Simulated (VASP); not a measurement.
Computed with revPBE GGA, VASP's PBE PAW potentials (set 64) (plane waves; VASP).

The input files of a VASP run:

INCAR:
```
ISMEAR = 0
IBRION = 2   ! conjugate gradients
NELM = 100
NSW = 60   ! most ionic steps
LREAL = .False.
SIGMA = 0.05   ! width (eV)
ENCUT = 520
ALGO = Normal
GGA = RE   ! revPBE
PREC = Accurate
LMAXMIX = 6   ! l cut-off of mixed one-centre charges
EDIFFG = -0.02   ! ionic stop
LCHARG = .False.
ISIF = 3
LWAVE = .False.
EDIFF = 1E-6
SYSTEM = HfS2
LASPH = .True.   ! aspherical one-centre terms
```

**KPOINTS**
```
Automatic mesh
0
Gamma
6 6 3
0 0 0
```

File POSCAR:
```
HfS2
1.0
  1.8351281071  -3.1785348984   0.0000000000
  1.8351281071   3.1785348984   0.0000000000
  0.0000000000   0.0000000000   7.8119647111
Hf S
1 2
Cartesian
  1.8351281071  -3.1785348984   0.0000000000
  1.8351281071   1.0595137518   1.4439350263
  1.8351281071  -1.0595137518   6.3680296848
```

POTCAR, in this order: Hf_pv S (PBE.64 set). Program: vasp_std.

Without a dispersion term in the relaxation, distances and binding between the weakly bound layers, chains or molecules are unreliable, and so is what depends on them.

Q: Estimate the energy per atom (σ→0).

A: 
```yaml
energy per atom (σ→0): -710.9 kJ/mol of atoms
```

File OSZICAR:
```
...
DAV:   9    -0.221038617357E+02    0.16285E-02   -0.33558E-02   753   0.125E+00    0.102E+00
DAV:  10    -0.221037627788E+02    0.98957E-04   -0.35038E-03   685   0.340E-01    0.296E-01
DAV:  11    -0.221036914992E+02    0.71280E-04   -0.80797E-04   700   0.183E-01    0.285E-01
DAV:  12    -0.221036452949E+02    0.46204E-04   -0.93273E-05   706   0.657E-02    0.127E-01
DAV:  13    -0.221036240681E+02    0.21227E-04   -0.28780E-05   685   0.391E-02    0.187E-02
DAV:  14    -0.221036173801E+02    0.66880E-05   -0.73482E-06   734   0.196E-02    0.870E-03
DAV:  15    -0.221036172979E+02    0.82170E-07   -0.24500E-07   472   0.408E-03
   1 F= -.22103617E+02 E0= -.22103617E+02  d E =-.221036E+02
```

The compound is HfS2 in the 1T layered structure. It was relaxed first, which changed the volume by +37 %. The start is the result of an earlier pass.
